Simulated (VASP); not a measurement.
TaSn:

```xyz
4
Lattice="4.1005 0.0000 0.0000 -2.0502 3.5511 0.0000 0.0000 0.0000 5.6720" Properties=species:S:1:pos:R:3 pbc="T T T"
Ta    0.0000    0.0000    0.0000
Ta    0.0000    0.0000    2.8360
Sn    0.0000    2.3674    1.4180
Sn    2.0502    1.1837    4.2540
```

The cell was built by a generator and needn't be a form met in nature.

* Program: VASP 6.6.1
* Task: relaxation of cell and atoms
* Functional: PBE
* Potentials or basis: VASP PAW PBE potentials, release 64 (Ta_pv, Sn_d)
* Cutoff: 520 eV
* k mesh: 6 × 6 × 4
* Occupations: gaussian, width 0.15 eV
* Spin: no spin polarisation

At the start: pressure 19.9 GPa; volume 20.65 Å³/atom.

Task: How do energy, volume and symmetry change on relaxing?

Result: Over 10 steps the energy falls by 166.1 meV/atom and the volume is 23.31 Å³/atom (+12.9 %); space group P6_3/mmc (No. 194, to 0.05 Å).

Step by step:
```tsv
step	energy change (eV)	largest force (eV/Å)	pressure (GPa)	volume (Å³)
1	0.0000	0.0000	19.95	82.59
2	0.8336	0.0000	-15.95	117.17
3	-0.6497	0.0000	-1.09	94.58
4	-0.6522	0.0000	0.07	94.01
5	-0.6513	0.0000	-0.94	94.25
6	-0.6586	0.0000	1.03	92.61
7	-0.6589	0.0000	0.66	92.90
8	-0.6642	0.0000	0.48	93.19
9	-0.6638	0.0000	-0.44	93.32
10	-0.6642	0.0000	-0.21	93.25
```

Final structure:
```xyz
4
Lattice="4.1999 0.0000 0.0000 -2.0999 3.6372 0.0000 0.0000 0.0000 6.1046" Properties=species:S:1:pos:R:3 pbc="T T T"
Ta    0.0000    0.0000    0.0000
Ta    0.0000    0.0000    3.0523
Sn    0.0000    2.4248    1.5262
Sn    2.0999    1.2124    4.5785
```

Time and hardware: the PBE cell relaxation behind this (4 atoms in its input) took 38 s of wall time on 2 MPI ranks of Intel Xeon 6975P-C (Granite Rapids). Command: `mpirun -np 2 vasp_std > vasp.out`. The host was shared, so the time is rough.
